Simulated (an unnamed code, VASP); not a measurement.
# SnSe: VASP beside the unnamed code, part 2 of 2

Aim: how closely do two programs agree when they are given the same cell, functional and k mesh? The cell is generated by rule, not measured, and may not be a known phase. The cell is taken from a series of runs on this material, whose earlier steps may have relaxed, scaled, displaced or heated it; both programs get it as it stands.

VASP 6.6.1 and the unnamed code.

So far. Step 2 (VASP: single point, PBEsol, pair 1): The run ends at a pressure of -0.04 GPa, with forces up to 0.053 eV/Å. Step 3 (unnamed code: single point, PBEsol, pair 1): The run ends at a pressure of -0.05 GPa, with forces up to 0.056 eV/Å.

### 5. VASP: single point, PBEsol, pair 2

Level of this step: PBEsol; plane waves and PAW (Sn_d, Se); invented cell (VASP).

A single point takes one fixed geometry, so differences don't come from the geometry; what else differs is listed under the comparison.

Input file INCAR:

```
SYSTEM = SnSe
PREC = Accurate
ENCUT = 500
EDIFF = 1E-06
NELM = 120
ISMEAR = 1
SIGMA = 0.15
LREAL = .FALSE.
ALGO = Normal
GGA = PS
NBANDS = 49
LORBIT = 11
LWAVE = .FALSE.
LCHARG = .FALSE.
ISIF = 2
LASPH = .TRUE.
GGA_COMPAT = .FALSE.
KPAR = 2
```

Input file POSCAR:

```
SnSe
1.0
    0.0000000000      0.0000000000     -6.6592634289
    6.6592634289      0.0000000000      0.0000000000
    3.3296317145     -6.6592634289     -3.3296317145
Sn Se
4 4
Direct
    0.5038939536      0.4961060464      0.0000000000
    0.9961060464      0.0038939536      0.0000000000
    0.2538939536      0.7538939536      0.5000000000
    0.7461060464      0.2461060464      0.5000000000
    0.6250000000      0.6250000000      0.2500000000
    0.1250000000      0.1250000000      0.2500000000
    0.3644883270      0.8644883269      0.7710233461
    0.8855116730      0.3855116730      0.7289766539
```

Input file KPOINTS:

```
Automatic mesh
0
Gamma
6 6 6
0 0 0
```

The projector-augmented-wave data sets are Sn_d and Se (PBE family, release 64).

The run is started by

```sh
$ mpirun -np 2 vasp_std
```

Numbers of over 12 decimals in the logs are rounded to 6 here.

Log:

```text
[banner, memory and clock lines left out]
running    2 mpi-ranks, on    1 nodes
[...]
[... a notice as in an earlier step ...]

 LDA part: xc-table for (Slater+PW92), standard interpolation
 POSCAR, INCAR and KPOINTS ok, starting setup
[...]
entering main loop
       N       E                     dE             d eps       ncg     rms          rms(c)
DAV:   1     0.805436695627E+03    0.80544E+03   -0.35260E+04  3013   0.180E+03
DAV:   2     0.103592332635E+03   -0.70184E+03   -0.68338E+03  2964   0.505E+02
DAV:   3    -0.247700620893E+02   -0.12836E+03   -0.12271E+03  3588   0.190E+02
DAV:   4    -0.341163999887E+02   -0.93463E+01   -0.91178E+01  3424   0.504E+01
[...]
DAV:  12    -0.332920295873E+02   -0.35273E-04   -0.15159E-04  3767   0.439E-02    0.122E-02
DAV:  13    -0.332920262499E+02    0.33374E-05   -0.43679E-05  4063   0.335E-02    0.404E-03
DAV:  14    -0.332920270424E+02   -0.79254E-06   -0.52607E-06  2686   0.114E-02
   1 F= -.33292027E+02 E0= -.33292693E+02  d E =0.199770E-02
```

OUTCAR, selected parts (step 5):

```text
  Total       -0.1611799     -0.0310478     -0.1611799      0.0000000     -0.0000000     -0.0000000
  in kB       -0.8744661     -0.1684469     -0.8744661      0.0000000     -0.0000000     -0.0000000
  external PRESSURE =      -0.6391263 kB  Pullay stress =       0.0000000 kB

 POSITION                                       TOTAL-FORCE (eV/Angst)
 -----------------------------------------------------------------------------------
      3.30370      0.00000     -3.35556        -0.031968     -0.012996     -0.031968
      0.02593      0.00000     -6.63333         0.031968     -0.012996      0.031968
      6.68519     -3.32963     -3.35556         0.031968      0.012996     -0.031968
      3.30370     -3.32963     -6.63333        -0.031968      0.012996      0.031968
      4.99445     -1.66482     -4.99445        -0.000000      0.000000      0.000000
      1.66482     -1.66482     -1.66482        -0.000000      0.000000      0.000000
      8.32408     -5.13445     -4.99445         0.000000     -0.091459     -0.000000
      4.99445     -4.85445     -8.32408        -0.000000      0.091459      0.000000
 -----------------------------------------------------------------------------------
    total drift:                               -0.000007     -0.000001      0.000007

  FREE ENERGIE OF THE ION-ELECTRON SYSTEM (eV)
  ---------------------------------------------------
  free  energy   TOTEN  =       -33.2920270424 eV

  energy  without entropy=      -33.2940247464  energy(sigma->0) =      -33.29269294

[... 2 parts as in an earlier step ...]

[... 1 further part left out ...]
[key lines of the parts left out:]
E-fermi :   3.0908
```

The run ends at a pressure of -0.06 GPa, with forces up to 0.091 eV/Å.

### 6. The unnamed code: single point, PBEsol, pair 2

The same cell, functional, mesh and smearing now go to the unnamed code, which takes its cutoff from its data sets.

The cell is taken from a series of runs on this material, whose earlier steps may have relaxed, scaled, displaced or heated it; both programs get it as it stands.

Input file input.yaml:

```yaml
crystal:
  lattice:
    - [0.0, 0.0, -6.6592634289]
    - [6.6592634289, 0.0, 0.0]
    - [3.3296317145, -6.6592634289, -3.3296317145]
  atoms:
    - { symbol: Sn, position: [0.5038939536, 0.4961060464, 0.0] }
    - { symbol: Sn, position: [-0.0038939536, 0.0038939536, 0.0] }
    - { symbol: Sn, position: [0.2538939536, 0.7538939536, 0.5] }
    - { symbol: Sn, position: [0.7461060464, 0.2461060464, 0.5] }
    - { symbol: Se, position: [0.625, 0.625, 0.25] }
    - { symbol: Se, position: [0.125, 0.125, 0.25] }
    - { symbol: Se, position: [0.3644883269, 0.8644883269, 0.7710233461] }
    - { symbol: Se, position: [0.8855116731, 0.3855116731, 0.7289766539] }
kpoints:
  mp_grid: { grid: [6, 6, 6] }
hamiltonian:
  xc: pbesol
scf:
  occupations: { method: methfessel_paxton, width: 0.15 }
output:
  forces: true
  stress: true
  eigenvalues: true
```

The run is started by

```sh
$ dft run input.yaml --threads 4 --pin off --max-ram 7168MiB --backend cpu --events-out ev --progress --plain --runs-dir out
```

Log:

```text
[...]
Crystal: 8 atoms, lattice volume = 295.310 Å³
Basis set: ecut = 420 eV, 5783 PW (Γ), exchange–correlation on 90×90×120 points (8 copies of the dense FFT grid, shifted against one another)
Bands: 72, of which v1, the nominal top of the filled ones, is band 60 counted from 1 (59 counted from 0)
Symmetry: 8 space group operations
[...]
k-points: 30 of 216 (time reversal used)
[...]
k-point 0: bands = [... 56 lower, 3.3266, 5.0278, 5.5626, 5.7484, 5.7484, 7.1261, 7.1731, 7.1731, ... 8 higher]
  k-point 1: bands = [... 56 lower, 3.5785, 5.0143, 5.5629, 5.5629, 5.6140, 6.5294, 6.5508, 6.9075, ... 8 higher]
  k-point 2: bands = [... 56 lower, 4.1186, 4.9201, 5.2046, 5.2046, 5.7200, 5.8399, 5.9338, 6.4602, ... 8 higher]
  k-point 29: bands = [... 56 lower, 3.8844, 3.8914, 4.4587, 4.4622, 7.6241, 7.6698, 7.7818, 7.9082, ... 8 higher]
[key lines of the parts left out:]
SCF converged after 9 iterations
Free energy (F): -45496.797862 eV
Fermi energy:    5.667729 eV
P = ⅓ Tr σ = -0.0781 GPa (-0.781 kbar)
```

Wall time 13 s (4 threads of Arm Neoverse V2, shared host).

The run ends at a pressure of -0.08 GPa, with forces up to 0.096 eV/Å.

### 7. Side by side

What differs besides the data sets and the points named for the pairs above, as far as they apply: the data sets hold 120 valence electrons in the unnamed code (on its default PAW (the set named soft_2) files) and 80 in VASP. Total energies have different zeros and are not compared.

Both answers:

| quantity | unnamed code | VASP | difference |
| --- | --- | --- | --- |
| pressure (GPa) | -0.08 | -0.06 | -0.01 |

Forces (eV/Å; atoms numbered as in POSCAR):

| atom | unnamed code x, y, z | VASP x, y, z |
| --- | --- | --- |
| Sn1 | -0.029, -0.013, -0.029 | -0.032, -0.013, -0.032 |
| Sn2 | 0.029, -0.013, 0.029 | 0.032, -0.013, 0.032 |
| Sn3 | 0.029, 0.013, -0.029 | 0.032, 0.013, -0.032 |
| Sn4 | -0.029, 0.013, 0.029 | -0.032, 0.013, 0.032 |
| Se5 | 0.000, 0.000, 0.000 | 0.000, 0.000, 0.000 |
| Se6 | 0.000, 0.000, 0.000 | 0.000, 0.000, 0.000 |
| Se7 | 0.000, -0.096, 0.000 | 0.000, -0.091, 0.000 |
| Se8 | 0.000, 0.096, 0.000 | 0.000, 0.091, 0.000 |

The forces differ by 2.2 meV/Å r.m.s., which is 6.6 % of the r.m.s. force of 0.033 eV/Å (both taken over all components).

### 8. The unnamed code: single point, PBEsol, pair 3

With cell and atoms fixed, the geometry can't cause a difference; cores, projectors, grids and the points listed under the comparison can.

The cell is taken from a series of runs on this material, whose earlier steps may have relaxed, scaled, displaced or heated it; both programs get it as it stands.

input.yaml, the sections that differ from step 6:

```yaml
crystal:
  lattice:
    - [0.0, 0.0, -6.6592634289]
    - [6.6592634289, 0.0, 0.0]
    - [3.3296317145, -6.6592634289, -3.3296317145]
  atoms:
    - { symbol: Sn, position: [0.5061190699, 0.4938809301, 0.0] }
    - { symbol: Sn, position: [-0.0061190699, 0.0061190699, 0.0] }
    - { symbol: Sn, position: [0.2561190699, 0.7561190699, 0.5] }
    - { symbol: Sn, position: [0.7438809301, 0.2438809301, 0.5] }
    - { symbol: Se, position: [0.625, 0.625, 0.25] }
    - { symbol: Se, position: [0.125, 0.125, 0.25] }
    - { symbol: Se, position: [0.3584816566, 0.8584816566, 0.7830366868] }
    - { symbol: Se, position: [0.8915183434, 0.3915183434, 0.7169633132] }
# kpoints, hamiltonian, scf, output: as in step 6
```

Log:

```text
[...]
Crystal: 8 atoms, lattice volume = 295.310 Å³
Basis set: ecut = 420 eV, 5783 PW (Γ), exchange–correlation on 90×90×120 points (8 copies of the dense FFT grid, shifted against one another)
Bands: 72, of which v1, the nominal top of the filled ones, is band 60 counted from 1 (59 counted from 0)
Symmetry: 8 space group operations
[...]
k-points: 30 of 216 (time reversal used)
[...]
k-point 0: bands = [... 56 lower, 3.3442, 5.0099, 5.5390, 5.7053, 5.7053, 7.1099, 7.2237, 7.2237, ... 8 higher]
  k-point 1: bands = [... 56 lower, 3.5929, 4.9923, 5.5303, 5.5303, 5.5852, 6.5280, 6.5769, 6.9031, ... 8 higher]
  k-point 2: bands = [... 56 lower, 4.1200, 4.8866, 5.1832, 5.1832, 5.6785, 5.8402, 6.0114, 6.4563, ... 8 higher]
  k-point 29: bands = [... 56 lower, 3.8820, 3.8988, 4.4574, 4.4654, 7.5324, 7.5840, 7.7109, 7.8976, ... 8 higher]
[key lines of the parts left out:]
SCF converged after 10 iterations
Free energy (F): -45496.821445 eV
Fermi energy:    5.644310 eV
P = ⅓ Tr σ = -0.1467 GPa (-1.467 kbar)
```

Run time: 13 s. Hardware: 4 threads of Arm Neoverse V2, shared host.

The run ends at a pressure of -0.15 GPa, with forces up to 0.14 eV/Å.

### 9. VASP: single point, PBEsol, pair 3

The same cell, functional, mesh and smearing now go to VASP, with its own data sets.

INCAR is that of step 5.

Input file POSCAR:

```
SnSe
1.0
    0.0000000000      0.0000000000     -6.6592634289
    6.6592634289      0.0000000000      0.0000000000
    3.3296317145     -6.6592634289     -3.3296317145
Sn Se
4 4
Direct
    0.5061190699      0.4938809301      0.0000000000
    0.9938809301      0.0061190699      0.0000000000
    0.2561190699      0.7561190699      0.5000000000
    0.7438809301      0.2438809301      0.5000000000
    0.6250000000      0.6250000000      0.2500000000
    0.1250000000      0.1250000000      0.2500000000
    0.3584816566      0.8584816566      0.7830366868
    0.8915183434      0.3915183434      0.7169633132
```

KPOINTS is that of step 5.

The run is started by

```sh
$ mpirun -np 2 vasp_std
```

Log:

```text
[... set-up lines as in an earlier step ...]
 entering main loop
       N       E                     dE             d eps       ncg     rms          rms(c)
DAV:   1     0.807316759820E+03    0.80732E+03   -0.35255E+04  2997   0.180E+03
DAV:   2     0.105171509912E+03   -0.70215E+03   -0.68324E+03  2956   0.502E+02
DAV:   3    -0.245518830926E+02   -0.12972E+03   -0.12362E+03  3592   0.191E+02
DAV:   4    -0.341465125689E+02   -0.95946E+01   -0.93882E+01  3442   0.510E+01
[...]
DAV:  12    -0.333150717292E+02   -0.33329E-04   -0.13328E-04  3831   0.419E-02    0.111E-02
DAV:  13    -0.333150700765E+02    0.16527E-05   -0.38091E-05  4020   0.316E-02    0.365E-03
DAV:  14    -0.333150706651E+02   -0.58862E-06   -0.46704E-06  2615   0.114E-02
   1 F= -.33315071E+02 E0= -.33315949E+02  d E =0.263506E-02
```

Hardware: 2 MPI ranks of Intel Xeon Platinum 8259CL at 2.50GHz (Skylake/Cascade Lake), shared host.

From OUTCAR (step 9):

```text
  Total       -0.3375871     -0.0492305     -0.3375871      0.0000000     -0.0000000      0.0000000
  in kB       -1.8315461     -0.2670952     -1.8315461      0.0000000     -0.0000000      0.0000000
  external PRESSURE =      -1.3100624 kB  Pullay stress =       0.0000000 kB

 POSITION                                       TOTAL-FORCE (eV/Angst)
 -----------------------------------------------------------------------------------
      3.28888      0.00000     -3.37038        -0.046077     -0.032745     -0.046077
      0.04075      0.00000     -6.61851         0.046077     -0.032745      0.046077
      6.70001     -3.32963     -3.37038         0.046077      0.032745     -0.046077
      3.28888     -3.32963     -6.61851        -0.046077      0.032745      0.046077
      4.99445     -1.66482     -4.99445         0.000000      0.000000     -0.000000
      1.66482     -1.66482     -1.66482         0.000000      0.000000      0.000000
      8.32408     -5.21445     -4.99445         0.000000     -0.136662     -0.000000
      4.99445     -4.77445     -8.32408        -0.000000      0.136662      0.000000
 -----------------------------------------------------------------------------------
    total drift:                               -0.000007     -0.000002      0.000007

  FREE ENERGIE OF THE ION-ELECTRON SYSTEM (eV)
  ---------------------------------------------------
  free  energy   TOTEN  =       -33.3150706651 eV

  energy  without entropy=      -33.3177057300  energy(sigma->0) =      -33.31594902

[... 2 parts as in an earlier step ...]

[... 1 further part left out ...]
[key lines of the parts left out:]
E-fermi :   3.0678
```

The run ends at a pressure of -0.13 GPa, with forces up to 0.14 eV/Å.

### 10. Differences

What differs besides the data sets and the points named for the pairs above, as far as they apply: the data sets hold 120 valence electrons in the unnamed code (on its default PAW (the set named soft_2) files) and 80 in VASP. Total energies have different zeros and are not compared.

Both answers:

| quantity | unnamed code | VASP | difference |
| --- | --- | --- | --- |
| pressure (GPa) | -0.15 | -0.13 | -0.02 |

Forces (eV/Å; atoms numbered as in POSCAR):

| atom | unnamed code x, y, z | VASP x, y, z |
| --- | --- | --- |
| Sn1 | -0.041, -0.034, -0.041 | -0.046, -0.033, -0.046 |
| Sn2 | 0.041, -0.034, 0.041 | 0.046, -0.033, 0.046 |
| Sn3 | 0.041, 0.034, -0.041 | 0.046, 0.033, -0.046 |
| Sn4 | -0.041, 0.034, 0.041 | -0.046, 0.033, 0.046 |
| Se5 | 0.000, 0.000, 0.000 | 0.000, 0.000, 0.000 |
| Se6 | 0.000, 0.000, 0.000 | 0.000, 0.000, 0.000 |
| Se7 | 0.000, -0.144, 0.000 | 0.000, -0.137, 0.000 |
| Se8 | 0.000, 0.144, 0.000 | 0.000, 0.137, 0.000 |

The forces differ by 3.5 meV/Å r.m.s., which is 7.1 % of the r.m.s. force of 0.049 eV/Å (both taken over all components).

### 11. What came out

| Property | Result |
| --- | --- |
| difference in pressure (single point, PBEsol, pair 1) | -0.012 GPa |
| r.m.s. force difference (single point, PBEsol, pair 2) | 2.2 meV/Å |
| r.m.s. force difference (single point, PBEsol, pair 3) | 3.5 meV/Å |

What this shows: The r.m.s. force difference is 3.5 meV/Å (single point, PBEsol, pair 3), within the 12 meV/Å picked in this series as the mark of a large difference. The data sets hold unlike numbers of valence electrons (120 in the unnamed code and 80 in VASP), so part of the differences may come from the potentials. How closely two codes agree says nothing of how well the functional describes the real material.

[Lines on the potential files, build, host, timing and source positions are cut from VASP's logs without a mark.]

[Logs are printed without paths, hosts, clocks, repeated set-up lines and the standing remarks that a program may print on its own settings, such as how far it seeks lower states.]

[Hosts, paths, dates, database ids (printed as entryN), source tags and the programs' standing remarks are cut or masked in the printed files.]

[VASP runs that did not converge can be left out without a line of their own.]
